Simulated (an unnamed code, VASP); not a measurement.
# Ta (Ta(221) slab): VASP beside the unnamed code

Aim: how closely do two programs agree when they are given the same cell, functional and k mesh? The cell is taken from a series of runs on this material, whose earlier steps may have relaxed, scaled, displaced or heated it; both programs get it as it stands.

Calculated with the unnamed code; plane waves, with VASP 6.6.1 beside it; PBE.

## 1. Set-up

The cell holds 24 atoms: 24 Ta. Its edges and angles: a = 7.424 Å, b = 7.424 Å, c = 27.727 Å, α = 90.0°, β = 90.0°, γ = 36.9°. It derives from Ta. Slab of Ta cut on (2 2 1), 12.7 A thick, 1 x 1 surface cells, both faces free; (so at first; earlier steps may have moved the atoms). Lattice constants are starting values near those of PBE. Vacuum lies along c.

## 2. VASP: single point, PBE

With cell and atoms fixed, the geometry can't cause a difference; cores, projectors, grids and the points listed under the comparison can.

Lines of VASP's logs that name or quote its potential files are left out.

Contents of INCAR:

```
SYSTEM = Ta
PREC = Accurate
ENCUT = 400
EDIFF = 1E-06
NELM = 120
ISMEAR = -1
SIGMA = 0.1
LREAL = .FALSE.
ALGO = Normal
GGA = PE
NBANDS = 163
LASPH = .TRUE.
LORBIT = 11
LWAVE = .FALSE.
LCHARG = .FALSE.
ISIF = 2
GGA_COMPAT = .FALSE.
KPAR = 4
```

Contents of POSCAR:

```
Ta
1.0
    7.4237500000      0.0000000000      0.0000000000
    5.9390000000      4.4542500000      0.0000000000
    0.0000000000      0.0000000000     27.7266700000
Ta
24
Direct
    0.1666700000      0.1666700000      0.2705000000
    0.5555600000      0.5555600000      0.2904500000
    0.9444450000      0.9444450000      0.3104100000
    0.3333350000      0.3333350000      0.3303700000
    0.7222200000      0.7222200000      0.3503200000
    0.1111100000      0.1111100000      0.3702800000
    0.5000000000      0.5000000000      0.3902400000
    0.8888900000      0.8888900000      0.4101900000
    0.2777800000      0.2777800000      0.4301500000
    0.6666700000      0.6666700000      0.4501100000
    0.0555600000      0.0555600000      0.4700600000
    0.4444450000      0.4444450000      0.4900200000
    0.8333350000      0.8333350000      0.5099800000
    0.2222200000      0.2222200000      0.5299400000
    0.6111100000      0.6111100000      0.5498900000
    0.0000000000      1.0000000000      0.5698500000
    0.3888900000      0.3888900000      0.5898100000
    0.7777800000      0.7777800000      0.6097600000
    0.1666700000      0.1666700000      0.6297200000
    0.5555600000      0.5555600000      0.6496800000
    0.9444450000      0.9444450000      0.6696300000
    0.3333350000      0.3333350000      0.6895900000
    0.7222200000      0.7222200000      0.7095500000
    0.1111100000      0.1111100000      0.7295000000
```

Contents of KPOINTS:

```
Automatic mesh
0
Gamma
5 5 1
0 0 0
```

Potentials, in the order of the species: Ta_pv (PBE family, release 64).

The run is started by

```bash
mpirun -np 4 vasp_std
```

Numbers of over 12 decimals in the logs are rounded to 6 here.

The program printed:

```text
[banner, memory and clock lines left out]
running    4 mpi-ranks, on    1 nodes
 distrk:  each k-point on    1 cores,    4 groups
 distr:  one band on    1 cores,    1 groups

 POSCAR found type information on POSCAR Ta
 POSCAR found :  1 types and      24 ions
|                                                                             |
|               ----> ADVICE to this user running VASP <----                  |
|                                                                             |
|     You have a (more or less) 'large supercell' and for larger cells it     |
|     might be more efficient to use real-space projection operators.         |
|     Therefore, try LREAL= Auto in the INCAR file.                           |
|     Mind: For very accurate calculation, you might also keep the            |
|     reciprocal projection scheme (i.e. LREAL=.FALSE.).                      |
|                                                                             |

 LDA part: xc-table for (Slater+PW92), standard interpolation
 POSCAR, INCAR and KPOINTS ok, starting setup
 FFT: planning ... GRIDC
 FFT: planning ... GRID_SOFT
 FFT: planning ... GRID
 WAVECAR not read
 entering main loop
       N       E                     dE             d eps       ncg     rms          rms(c)
DAV:   1     0.224823056760E+04    0.22482E+04   -0.13344E+05  3702   0.123E+03
DAV:   2    -0.175064289610E+03   -0.24233E+04   -0.23613E+04  3345   0.385E+02
DAV:   3    -0.291009099044E+03   -0.11594E+03   -0.11006E+03  3804   0.716E+01
DAV:   4    -0.296271275655E+03   -0.52622E+01   -0.51671E+01  3796   0.133E+01
DAV:   5    -0.296525893637E+03   -0.25462E+00   -0.25344E+00  3988   0.244E+00    0.620E+01
DAV:   6    -0.420912092084E+03   -0.12439E+03   -0.57401E+02  4486   0.702E+01    0.505E+01
DAV:   7    -0.318555181649E+03    0.10236E+03   -0.13398E+03  4401   0.526E+01    0.424E+01
DAV:   8    -0.290056307783E+03    0.28499E+02   -0.32003E+02  3868   0.304E+01    0.182E+01
DAV:   9    -0.275055202137E+03    0.15001E+02   -0.63970E+01  3956   0.148E+01    0.102E+01
DAV:  10    -0.273958033487E+03    0.10972E+01   -0.96892E+00  3740   0.775E+00    0.756E+00
DAV:  11    -0.273643590163E+03    0.31444E+00   -0.12819E+00  3868   0.331E+00    0.699E+00
DAV:  12    -0.273107201570E+03    0.53639E+00   -0.34103E-01  3460   0.171E+00    0.545E+00
DAV:  13    -0.272285067863E+03    0.82213E+00   -0.10952E+00  3644   0.337E+00    0.248E+00
DAV:  14    -0.272159312221E+03    0.12576E+00   -0.26386E-01  3548   0.166E+00    0.133E+00
[...]
DAV:  27    -0.272134509465E+03   -0.84195E-04   -0.65131E-06  2876   0.686E-03    0.370E-03
DAV:  28    -0.272134604604E+03   -0.95138E-04   -0.71945E-06  2716   0.532E-03    0.271E-03
DAV:  29    -0.272134667589E+03   -0.62985E-04   -0.18351E-06  2396   0.291E-03    0.144E-03
DAV:  30    -0.272134725449E+03   -0.57860E-04   -0.30388E-06  2516   0.180E-03    0.122E-03
DAV:  31    -0.272134736328E+03   -0.10879E-04   -0.34955E-07  2212   0.109E-03    0.562E-04
DAV:  32    -0.272134745035E+03   -0.87067E-05   -0.49589E-07  2124   0.945E-04    0.300E-04
DAV:  33    -0.272134747236E+03   -0.22010E-05   -0.12790E-07  2084   0.482E-04    0.167E-04
DAV:  34    -0.272134747693E+03   -0.45708E-06   -0.55973E-08  1860   0.290E-04
   1 F= -.27213475E+03 E0= -.27157515E+03  d E =-.111919E+01
```

Parts of OUTCAR (step 2):

```text
ion  position               nearest neighbor table
   1  0.167  0.167  0.270-   6 2.88   2 2.88   2 2.88   4 2.88   5 3.32   5 3.32   3 3.32
   2  0.556  0.556  0.290-   5 2.88   1 2.88   1 2.88   3 2.88   3 2.88   7 2.88   6 3.32   6 3.32
                             4 3.32
   3  0.944  0.944  0.310-   8 2.88   6 2.88   4 2.88   4 2.88   2 2.88   2 2.88   1 3.32   5 3.32
                             7 3.32   7 3.32
   4  0.333  0.333  0.330-   9 2.88   7 2.88   1 2.88   5 2.88   5 2.88   3 2.88   3 2.88   8 3.32
                             8 3.32   6 3.32   2 3.32
   5  0.722  0.722  0.350-   2 2.88   4 2.88   4 2.88   6 2.88   6 2.88   8 2.88  10 2.88   1 3.32
                             1 3.32   3 3.32   7 3.32   9 3.32   9 3.32
   6  0.111  0.111  0.370-  11 2.88   1 2.88   3 2.88   7 2.88   7 2.88   5 2.88   5 2.88   9 2.88
                             8 3.32   4 3.32   2 3.32   2 3.32  10 3.32  10 3.32
   7  0.500  0.500  0.390-  12 2.88   8 2.88   8 2.88   4 2.88   6 2.88   6 2.88  10 2.88   2 2.88
                            11 3.32  11 3.32   9 3.32   5 3.32   3 3.32   3 3.32
   8  0.889  0.889  0.410-   3 2.88   7 2.88   7 2.88   9 2.88   9 2.88  11 2.88   5 2.88  13 2.88
                             4 3.32   4 3.32   6 3.32  10 3.32  12 3.32  12 3.32
   9  0.278  0.278  0.430-   4 2.88  12 2.88  10 2.88  10 2.88   8 2.88   8 2.88   6 2.88  14 2.88
                             7 3.32  11 3.32  13 3.32  13 3.32   5 3.32   5 3.32
  10  0.667  0.667  0.450-  15 2.88  11 2.88  11 2.88  13 2.88   9 2.88   9 2.88   7 2.88   5 2.88
                            12 3.32   8 3.32  14 3.32  14 3.32   6 3.32   6 3.32
  11  0.056  0.056  0.470-   6 2.88  10 2.88  10 2.88   8 2.88  12 2.88  12 2.88  14 2.88  16 2.88
                             7 3.32   7 3.32   9 3.32  15 3.32  15 3.32  13 3.32
  12  0.444  0.444  0.490-   7 2.88  15 2.88   9 2.88  13 2.88  13 2.88  11 2.88  11 2.88  17 2.88
                            10 3.32  16 3.32   8 3.32   8 3.32  16 3.32  14 3.32
  13  0.833  0.833  0.510-  18 2.88  10 2.88  16 2.88  12 2.88  12 2.88  14 2.88  14 2.88   8 2.88
                            15 3.32   9 3.32   9 3.32  17 3.32  17 3.32  11 3.32
  14  0.222  0.222  0.530-  19 2.88  15 2.88  15 2.88  17 2.88  13 2.88  13 2.88  11 2.88   9 2.88
                            18 3.32  18 3.32  16 3.32  10 3.32  10 3.32  12 3.32
  15  0.611  0.611  0.550-  10 2.88  14 2.88  14 2.88  12 2.88  16 2.88  16 2.88  18 2.88  20 2.88
                            13 3.32  17 3.32  11 3.32  11 3.32  19 3.32  19 3.32
  16  0.000  0.000  0.570-  21 2.88  13 2.88  17 2.88  17 2.88  15 2.88  15 2.88  19 2.88  11 2.88
                            14 3.32  18 3.32  12 3.32  12 3.32  20 3.32  20 3.32
  17  0.389  0.389  0.590-  22 2.88  18 2.88  18 2.88  16 2.88  16 2.88  14 2.88  20 2.88  12 2.88
                            21 3.32  21 3.32  19 3.32  15 3.32  13 3.32  13 3.32
  18  0.778  0.778  0.610-  13 2.88  17 2.88  17 2.88  21 2.88  19 2.88  19 2.88  15 2.88  23 2.88
                            14 3.32  14 3.32  16 3.32  20 3.32  22 3.32  22 3.32
  19  0.167  0.167  0.630-  14 2.88  24 2.88  22 2.88  18 2.88  18 2.88  20 2.88  20 2.88  16 2.88
                            17 3.32  21 3.32  23 3.32  23 3.32  15 3.32  15 3.32
  20  0.556  0.556  0.650-  23 2.88  21 2.88  21 2.88  19 2.88  19 2.88  17 2.88  15 2.88  24 3.32
                            24 3.32  22 3.32  18 3.32  16 3.32  16 3.32
  21  0.944  0.944  0.670-  16 2.88  18 2.88  24 2.88  20 2.88  20 2.88  22 2.88  22 2.88  17 3.32
                            17 3.32  19 3.32  23 3.32
  22  0.333  0.333  0.690-  17 2.88  19 2.88  21 2.88  21 2.88  23 2.88  23 2.88  20 3.32  24 3.32
                            18 3.32  18 3.32
  23  0.722  0.722  0.710-  20 2.88  24 2.88  24 2.88  22 2.88  22 2.88  18 2.88  19 3.32  19 3.32
                            21 3.32
  24  0.111  0.111  0.730-  19 2.88  23 2.88  23 2.88  21 2.88  20 3.32  20 3.32  22 3.32

  LATTYP: Found a base centered orthorhombic cell.
 ALAT       =     4.6951917559
 B/A-ratio  =     3.0000000000
 C/A-ratio  =     5.9053328259

 Subroutine GETGRP returns: Found  4 space group operations
 (whereof  2 operations were pure point group operations)

The static configuration has the point symmetry C_1h.
 The point group associated with its full space group is C_2h.

 Found      9 irreducible k-points:

   k-points           NKPTS =      9   k-points in BZ     NKDIM =      9   number of bands    NBANDS=    163

   dimension x,y,z NGX =    48 NGY =   48 NGZ =  192
   dimension x,y,z NGXF=    96 NGYF=   96 NGZF=  384

   ENCUT  =  400.0 eV  29.40 Ry    5.42 a.u.  12.11 12.11 45.22*2*pi/ulx,y,z

   NELECT =     264.0000    total number of electrons

 k-points in reciprocal lattice and weights: Automatic mesh
   0.00000000  0.00000000  0.00000000       0.040
   0.20000000 -0.00000000  0.00000000       0.160
   0.40000000 -0.00000000  0.00000000       0.160
   0.20000000  0.20000000  0.00000000       0.080
   0.40000000  0.20000000  0.00000000       0.160
  -0.40000000  0.20000000  0.00000000       0.160
  -0.20000000  0.20000000  0.00000000       0.080
   0.40000000  0.40000000  0.00000000       0.080
  -0.40000000  0.40000000  0.00000000       0.080

 average (electrostatic) potential at core
       1 -42.2710       2 -41.7527       3 -41.8641       4 -41.5115       5 -41.6086
       6 -41.4233       7 -41.3633       8 -41.3545       9 -41.3169      10 -41.3212
      11 -41.2903      12 -41.2892      13 -41.2892      14 -41.2903      15 -41.3212
      16 -41.3169      17 -41.3545      18 -41.3633      19 -41.4233      20 -41.6086
      21 -41.5115      22 -41.8641      23 -41.7527      24 -42.2710

 E-fermi :   0.6937

 k-point     1 :       0.0000    0.0000    0.0000
  band No.  band energies     occupation
    ...
    130       0.4980      1.75242
    131       0.5762      1.52821
    132       0.6720      1.10826
    133       0.7534      0.71007
    134       0.7537      0.70892
    135       0.8611      0.31601
    136       1.0849      0.03923
    137       1.1084      0.03115
    138       1.2086      0.01155
    139       1.2239      0.00992
    ...

 k-point     2 :       0.2000   -0.0000    0.0000
  band No.  band energies     occupation
    ...
    130       0.4769      1.79476
    131       0.5773      1.52426
    132       0.6197      1.35425
    133       0.6701      1.11751
    134       0.7962      0.52846
    135       0.8639      0.30866
    136       0.8730      0.28563
    137       0.9482      0.14562
    138       1.0299      0.06702
    139       1.0997      0.03392
    ...

 k-point     3 :       0.4000   -0.0000    0.0000
  band No.  band energies     occupation
    ...
    130       0.4387      1.85521
    131       0.4901      1.76913
    132       0.6082      1.40348
    133       0.6408      1.25865
    134       0.7499      0.72625
    135       0.8219      0.43461
    136       0.9050      0.21578
    137       0.9575      0.13349
    138       1.1047      0.03231
    139       1.1904      0.01384
    ...

  Total      -18.0641323    -18.1200401    -15.6585087      0.0209654      0.4194734      1.2584194
  in kB      -31.5669081    -31.6646066    -27.3631026      0.0366369      0.7330259      2.1990766
  external PRESSURE =     -30.1982058 kB  Pullay stress =       0.0000000 kB

  energy-cutoff  :      400.00
  volume of cell :      916.84
      direct lattice vectors                 reciprocal lattice vectors
     7.423750000  0.000000000  0.000000000     0.134702812 -0.179603749  0.000000000
     5.939000000  4.454250000  0.000000000     0.000000000  0.224504687  0.000000000
     0.000000000  0.000000000 27.726670000     0.000000000  0.000000000  0.036066358

 POSITION                                       TOTAL-FORCE (eV/Angst)
 -----------------------------------------------------------------------------------
      2.22717      0.74239      7.50006        -0.467507     -0.155836      1.995542
      7.42381      2.47460      8.05321        -0.115845     -0.038615      0.699093
     12.62038      4.20679      8.60664         0.603910      0.201303     -0.042858
      4.45427      1.48476      9.16006        -0.120804     -0.040268      0.137030
      9.65085      3.21695      9.71321        -0.066901     -0.022300     -1.061165
      1.48474      0.49491     10.26663         0.160203      0.053401     -0.726346
      6.68138      2.22713     10.82006         0.081338      0.027113     -0.421238
     11.87801      3.95934     11.37320         0.055796      0.018599     -0.249041
      3.71190      1.23730     11.92663        -0.093038     -0.031013     -0.270133
      8.90854      2.96951     12.48005        -0.016425     -0.005475     -0.020704
      0.74243      0.24748     13.03320        -0.068034     -0.022678      0.025951
      5.93901      1.97967     13.58662        -0.064814     -0.021605     -0.136154
     11.13565      3.71188     14.14005         0.064814      0.021605      0.136154
      2.96947      0.98982     14.69347         0.068034      0.022678     -0.025951
      8.16611      2.72204     15.24662         0.016425      0.005475      0.020704
      0.00000      0.00000     15.80004         0.093038      0.031013      0.270133
      5.19664      1.73221     16.35347        -0.055796     -0.018599      0.249041
     10.39328      3.46443     16.90661        -0.081338     -0.027113      0.421238
      2.22717      0.74239     17.46004        -0.160203     -0.053401      0.726346
      7.42381      2.47460     18.01346         0.066901      0.022300      1.061165
     12.62038      4.20679     18.56661         0.120804      0.040268     -0.137030
      4.45427      1.48476     19.12003        -0.603910     -0.201303      0.042858
      9.65085      3.21695     19.67346         0.115845      0.038615     -0.699093
      1.48474      0.49491     20.22661         0.467507      0.155836     -1.995542
 -----------------------------------------------------------------------------------
    total drift:                                0.000007      0.000002     -0.000091

  FREE ENERGIE OF THE ION-ELECTRON SYSTEM (eV)
  ---------------------------------------------------
  free  energy   TOTEN  =      -272.1347476930 eV

  energy  without entropy=     -271.0155542573  energy(sigma->0) =     -271.57515098

 total charge
# of ion       s       p       d       tot
------------------------------------------
    1        0.383   6.013   2.335   8.730
    2        0.380   6.079   2.361   8.821
    3        0.372   6.089   2.337   8.798
    4        0.375   6.121   2.371   8.868
    5        0.365   6.150   2.316   8.831
    6        0.365   6.173   2.345   8.882
    7        0.366   6.167   2.363   8.896
    8        0.366   6.170   2.359   8.895
    9        0.368   6.167   2.368   8.903
   10        0.369   6.172   2.359   8.900
   11        0.367   6.170   2.365   8.902
   12        0.368   6.170   2.365   8.902
   13        0.368   6.170   2.365   8.902
   14        0.367   6.170   2.365   8.902
   15        0.369   6.172   2.359   8.900
   16        0.368   6.167   2.368   8.903
   17        0.366   6.170   2.359   8.895
   18        0.366   6.167   2.363   8.896
   19        0.365   6.173   2.345   8.882
   20        0.365   6.150   2.316   8.831
   21        0.375   6.121   2.371   8.868
   22        0.372   6.089   2.337   8.798
   23        0.380   6.079   2.361   8.821
   24        0.383   6.013   2.335   8.730
--------------------------------------------------
tot          8.886 147.285  56.485 212.656

[... 3 further parts left out ...]
```

(Continued in part 2 of 2.)

[Lines on the potential files, build, host, timing and source positions are cut from VASP's logs without a mark.]

[Logs are printed without paths, hosts, clocks, repeated set-up lines and the standing remarks that a program may print on its own settings, such as how far it seeks lower states.]

[Hosts, paths, dates, database ids (printed as entryN), source tags and the programs' standing remarks are cut or masked in the printed files.]

[VASP runs that did not converge can be left out without a line of their own.]
